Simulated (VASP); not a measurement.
These are PW91 GGA, VASP's PBE PAW potentials (set 64) (plane waves; VASP) values and carry that method's errors.

VASP input:

INCAR:
```
ENCUT  =  520   ! plane-wave cut-off (eV)
LREAL  =  .FALSE.
LWAVE  =  .FALSE.
GGA  =  91
EDIFF  =  1E-7
SYSTEM  =  Eu
ALGO  =  Normal   ! blocked Davidson
SIGMA  =  0.05   ! width (eV)
LORBIT  =  11   ! lm-projected
LMAXMIX  =  6   ! l cut-off of mixed one-centre charges
PREC  =  Accurate
ISMEAR  =  0   ! Gaussian
LCHARG  =  .FALSE.
ICHARG  =  11
LASPH  =  .TRUE.   ! aspherical one-centre terms
NELM  =  100
```

KPOINTS:
```
k-points along high-symmetry lines
15
Line-mode
Reciprocal
  0.000000   0.000000   0.000000 ! GAMMA
  0.500000  -0.500000   0.500000 ! H

  0.500000  -0.500000   0.500000 ! H
  0.000000  -0.000000   0.500000 ! N

  0.000000  -0.000000   0.500000 ! N
  0.000000   0.000000   0.000000 ! GAMMA

  0.000000   0.000000   0.000000 ! GAMMA
  0.250000   0.250000   0.250000 ! P

  0.250000   0.250000   0.250000 ! P
  0.500000  -0.500000   0.500000 ! H

  0.250000   0.250000   0.250000 ! P
  0.000000  -0.000000   0.500000 ! N
```

POSCAR:
```
Eu
4.4162690
 -0.4999999990   0.4999999990   0.4999999990
  0.4999999990  -0.4999999990   0.4999999990
  0.4999999990   0.4999999990  -0.4999999990
Eu
1
Cart
  0.0000000000   0.0000000000   0.0000000000
```

POTCAR, in this order: Eu_2 (PBE.64 set). Program: vasp_std. Read from the step before: CHGCAR.

What VASP printed:

### OSZICAR
```
       N       E                     dE             d eps       ncg     rms          rms(c)
DAV:   1     0.108378569097E+02    0.10838E+02   -0.38787E+03  1480   0.822E+02
DAV:   2    -0.201934961086E+01   -0.12857E+02   -0.12368E+02  2104   0.110E+02
DAV:   3    -0.224749184009E+01   -0.22814E+00   -0.20057E+00  1928   0.100E+01
DAV:   4    -0.224906296169E+01   -0.15711E-02   -0.15705E-02  2280   0.127E+00
DAV:   5    -0.224907546377E+01   -0.12502E-04   -0.12499E-04  2048   0.756E-02
DAV:   6    -0.224907547057E+01   -0.67996E-08   -0.68968E-08  2248   0.302E-03
   1 F= -.22490755E+01 E0= -.22485840E+01  d E =-.983014E-03
```

OUTCAR:
```
 val. band max:        1.8424327871   @ k =   0.2857  -0.2857   0.5000

 cond. band min:       1.9717404272   @ k =   0.1786   0.1786   0.3214



 k-point     1 :       0.0000    0.0000    0.0000
  band No.  band energies     occupation
      1     -16.7173      2.00000
      2     -16.7173      2.00000
      3     -16.7173      2.00000
      4      -2.0275      2.00000
      5       4.3261      0.00000
      6       4.3261      0.00000
      7       4.3261      0.00000
      8       6.0630      0.00000

 k-point     2 :       0.0357   -0.0357    0.0357
  band No.  band energies     occupation
      1     -16.7263      2.00000
      2     -16.7213      2.00000
      3     -16.7213      2.00000
      4      -1.9672      2.00000
      5       4.3039      0.00000
      6       4.3039      0.00000
      7       4.3566      0.00000
      8       5.9213      0.00000

 k-point     3 :       0.0714   -0.0714    0.0714
  band No.  band energies     occupation
      1     -16.7523      2.00000
      2     -16.7333      2.00000
      3     -16.7333      2.00000
      4      -1.7894      2.00000
      5       4.2472      0.00000
      6       4.2472      0.00000
      7       4.4478      0.00000
      8       5.5480      0.00000

 k-point     4 :       0.1071   -0.1071    0.1071
  band No.  band energies     occupation
      1     -16.7916      2.00000
      2     -16.7526      2.00000
      3     -16.7526      2.00000
      4      -1.5025      2.00000
      5       4.1801      0.00000
      6       4.1801      0.00000
      7       4.5984      0.00000
      8       5.0456      0.00000

 k-point     5 :       0.1429   -0.1429    0.1429
  band No.  band energies     occupation
      1     -16.8392      2.00000
      2     -16.7786      2.00000
      3     -16.7786      2.00000
      4      -1.1204      2.00000
      5       4.1307      0.00000
      6       4.1307      0.00000
      7       4.4937      0.00000
      8       4.8064      0.00000
...
```

The 4f electrons are frozen in the core of the lanthanide potential, so 4f levels and their magnetism are missing. The run is not spin-polarized and gives a metal: the "val. band max" and "cond. band min" lines are only the levels nearest the Fermi level on the sampled k-points, not the edges of a gap. The density is held fixed in this step, so its total energy and stress have no physical meaning.

The compound is Eu in the bcc structure. It was relaxed first, which changed the volume by -10 %.
